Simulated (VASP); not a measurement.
Here is the system:

```xyz
63
Lattice="7.1466 0.0000 0.0000 0.0000 7.1466 0.0000 0.0000 0.0000 7.1466" Properties=species:S:1:pos:R:3 pbc="T T T"
C      3.5733     0.0000     0.0000
C      4.4700     0.8447     0.9353
C      5.4001     1.7399     0.0458
C      6.2169     2.6583     0.9039
C      5.4044     0.0353     1.7368
C      6.2554     0.8985     2.6785
C      0.0000     0.0000     0.0000
C      0.8933     0.8933     0.8933
C      1.7866     1.7866     0.0000
C      2.7116     2.6589     0.9167
C      3.5936     3.5560    -0.0166
C      4.5145     4.4791     0.9384
C      5.3599     5.3599     0.0000
C      6.2532     6.2532     0.8933
C      1.7866     0.0000     1.7866
C      2.6723     0.8896     2.6673
C      3.5698     1.7401     1.7450
C      5.3832     3.5869     1.7394
C      6.2332     4.4386     2.6354
C      3.5756    -0.0084     3.5280
C      4.4739     0.9237     4.4279
C      5.3376     1.8008     3.5725
C      6.2539     2.6761     4.5061
C      5.3599     0.0000     5.3599
C      6.2532     0.8933     6.2532
C      0.0000     3.5733     0.0000
C      0.8933     4.4666     0.8933
C      1.7866     5.3599     0.0000
C      2.6800     6.2532     0.8933
C      0.0000     1.7866     1.7866
C      0.8933     2.6800     2.6800
C      1.8224     3.5922     1.7369
C      2.7200     4.5087     2.6305
C      3.5876     5.3484     1.7962
C      4.4666     6.2532     2.6800
C      0.0000     0.0000     3.5733
C      0.8933     0.8933     4.4666
C      1.7769     1.8252     3.5434
C      2.6718     2.6948     4.4678
C      4.4357     4.4568     4.4953
C      5.3353     5.3208     3.6164
C      6.2532     6.2532     4.4666
C      1.7866     0.0000     5.3599
C      2.6800     0.8933     6.2532
C      3.5240     1.7376     5.3697
C      4.4666     2.6800     6.2532
C      5.3973     3.6146     5.3268
C      6.2532     4.4666     6.2532
C      0.0000     5.3599     1.7866
C      0.8933     6.2532     2.6800
C      0.0000     3.5733     3.5733
C      0.8933     4.4666     4.4666
C      1.7866     5.3599     3.5733
C      2.6800     6.2532     4.4666
C      0.0000     1.7866     5.3599
C      0.8933     2.6800     6.2532
C      1.7866     3.5733     5.3599
C      2.6800     4.4666     6.2532
C      3.5733     5.3599     5.3599
C      4.4666     6.2532     6.2532
C      0.0000     5.3599     5.3599
C      0.8933     6.2532     6.2532
Mg     3.5566     3.6012     3.5368
```

Level of theory: PBE GGA, VASP's PBE PAW potentials (set 64) (plane waves; VASP). Numerical set-up: PREC = Normal, LREAL = Auto, ISYM = 0, EDIFF = 1E-5, 400 eV cut-off, 1×1×1 Γ-centred mesh, Gaussian smearing of 0.050 eV, potentials C Mg.

At this cut-off the stress carries a Pulay error, which pulls relaxed volumes low. The supercell is sampled at Γ alone, which is coarse: total energies, pressure and levels can be off, energies of defects by several tenths of an eV.

Q: The ions are relaxed. What does this cell relax into?

A: 
```xyz
63
Lattice="7.1466 0.0000 0.0000 0.0000 7.1466 0.0000 0.0000 0.0000 7.1466" Properties=species:S:1:pos:R:3 pbc="T T T"
C      3.5681     7.1395     7.1373
C      4.4417     0.9157     0.9133
C      5.3423     1.8053     0.0131
C      6.2318     2.7059     0.9134
C      5.3422     0.0156     1.8031
C      6.2320     0.9156     2.7038
C      7.1386     0.0088     0.0068
C      0.8740     0.9069     0.9049
C      1.7658     1.7848     7.1391
C      2.6637     2.6812     0.8906
C      3.5704     3.5772     7.1451
C      4.4663     4.4836     0.8907
C      5.3626     5.3818     7.1389
C      6.2405     6.2735     0.9047
C      1.7656     7.1411     1.7828
C      2.6640     0.8927     2.6791
C      3.4667     1.7025     1.7003
C      5.4450     3.6807     1.7003
C      6.2548     4.4837     2.6789
C      3.5703     0.0007     3.5750
C      4.4663     0.8927     4.4816
C      5.4449     1.7025     3.6787
C      6.2546     2.6812     4.4814
C      5.3628     7.1413     5.3795
C      6.2407     0.9069     6.2711
C      0.0080     3.5795     7.1373
C      0.8768     4.4809     0.8813
C      1.7891     5.3585     7.1361
C      2.6667     6.2706     0.8815
C      7.1320     1.8054     1.8031
C      0.8822     2.6887     2.6865
C      1.7744     3.5844     1.7799
C      2.5845     4.5627     2.5827
C      3.5630     5.3729     1.7801
C      4.4588     6.2654     2.6866
C      0.0080     7.1395     3.5773
C      0.8770     0.8836     4.4785
C      1.7747     1.7822     3.5823
C      2.5849     2.5845     4.5607
C      4.5632     4.5629     4.5605
C      5.3656     5.3731     3.5823
C      6.2642     6.2708     4.4786
C      1.7891     7.1383     5.3565
C      2.6667     0.8837     6.2686
C      3.5632     1.7820     5.3709
C      4.4588     2.6887     6.2631
C      5.3652     3.5844     5.3707
C      6.2638     4.4808     6.2684
C      0.0063     5.3820     1.7825
C      0.8752     6.2721     2.6842
C      0.0003     3.5773     3.5749
C      0.8978     4.4601     4.4582
C      1.7979     5.3494     3.5570
C      2.6872     6.2498     4.4581
C      0.0065     1.7849     5.3795
C      0.8752     2.6862     6.2700
C      1.7983     3.5593     5.3474
C      2.6874     4.4604     6.2476
C      3.5884     5.3496     5.3471
C      4.4613     6.2723     6.2700
C      0.0092     5.3584     5.3565
C      0.8909     6.2566     6.2546
Mg     4.0149     3.1328     3.1298
```

Q: How much energy does the relaxation gain?

A: The energy (σ→0) changes by -187.4 meV/atom, in 20 ionic steps.

```
step  E(σ→0) (eV)  max force (eV/Å)  pressure (GPa)  volume (Å³)
----  -----------  ----------------  --------------  -----------
1       -541.4132            19.695           10.80       365.00
2       -529.8928            15.840           14.67       365.00
3       -550.8989             4.336            5.44       365.00
4       -550.9911             4.033            5.41       365.00
5       -551.0104             4.412            5.42       365.00
6       -551.9534             2.641            5.34       365.00
7       -552.1405             3.009            5.12       365.00
8       -552.8490             1.350            4.91       365.00
9       -552.8498             1.394            4.91       365.00
10      -553.1047             1.248            4.69       365.00
11      -553.1313             0.688            4.68       365.00
12      -553.1927             0.412            4.61       365.00
13      -553.2029             0.261            4.61       365.00
14      -553.2150             0.189            4.58       365.00
15      -553.2172             0.132            4.58       365.00
16      -553.2209             0.111            4.58       365.00
17      -553.2211             0.083            4.58       365.00
18      -553.2218             0.046            4.58       365.00
19      -553.2219             0.036            4.58       365.00
20      -553.2221             0.017            4.58       365.00
```

The cell is a supercell with a defect, built from C (diamond): Mg_C-vac_C. The run is not spin-polarised, so no state with unpaired spins was tried.
